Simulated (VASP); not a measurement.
VASP runs on HfC (rock salt) share one base input (PBE GGA, plane waves, VASP's PBE PAW potentials (set 64)) and change the settings named in each case.

File POSCAR:
```
HfC
1
    0.0000000000     2.3200000000     2.3200000000
    2.3200000000     0.0000000000     2.3200000000
    2.3200000000     2.3200000000     0.0000000000
Hf C
1 1
Direct
  0.0000000000   0.0000000000   0.0000000000
  0.5000000000   0.5000000000   0.5000000000
```

KPOINTS:
```
kpoints
0
Gamma
 12 12 12
0 0 0
```

**INCAR**
```
ALGO  =  Normal
EDIFF  =  1E-6
ENCUT  =  520
GGA  =  PE
ISIF  =  2
ISMEAR  =  1
LASPH  =  .TRUE.
LCHARG  =  .FALSE.
LMAXMIX  =  6
LREAL  =  .FALSE.
LWAVE  =  .FALSE.
NELM  =  100
PREC  =  Accurate
SIGMA  =  0.1
SYSTEM  =  HfC
```

POTCAR, in this order: Hf_pv C (PBE.64 set). Program: vasp_std.

```
change                                    E(σ→0) (eV/atom)  −TS (eV)
----------------------------------------  ----------------  --------
base run                                          -10.5227   -0.0002
ISMEAR = 0, NELECT = 13.5, SIGMA = 0.05           -11.8563   -0.0014
ISMEAR = 0, NELECT = 13.9, SIGMA = 0.05           -10.8119   -0.0009
ISMEAR = 0, NELECT = 13.98, SIGMA = 0.05               [?]   -0.0002
ISMEAR = 0, NELECT = 14.02, SIGMA = 0.05          -10.4619   -0.0008
ISMEAR = 0, NELECT = 14.1, SIGMA = 0.05                [?]   -0.0004
ISMEAR = 0, NELECT = 14.5, SIGMA = 0.05            -8.8432   -0.0005
```

### Question
Complete the blanks.

### Answer

- ISMEAR = 0, NELECT = 14.1, SIGMA = 0.05, E(σ→0) (eV/atom): -10.2151
- ISMEAR = 0, NELECT = 13.98, SIGMA = 0.05, E(σ→0) (eV/atom): -10.5827

Charged cells carry a uniform compensating background. Their energies depend on the zero chosen for the average potential, so the fall on removing electrons doesn't mean that the charged crystal is more stable. The uneven changes in −TS near 14 electrons are scatter from the finite k-mesh at this narrow smearing. Unless said otherwise, spin-orbit coupling is left out, though it shifts the bands of the heavy elements here.

Left out are runs that ran out of time, are held back, or changed the cell or the kind of run, fixed moments of cells without a moment, rows past the twelfth, gaps on odd meshes, pressures of charged cells and columns that move by less than the noise.

The compound is HfC in the rock salt structure. The cell was not relaxed at this level.
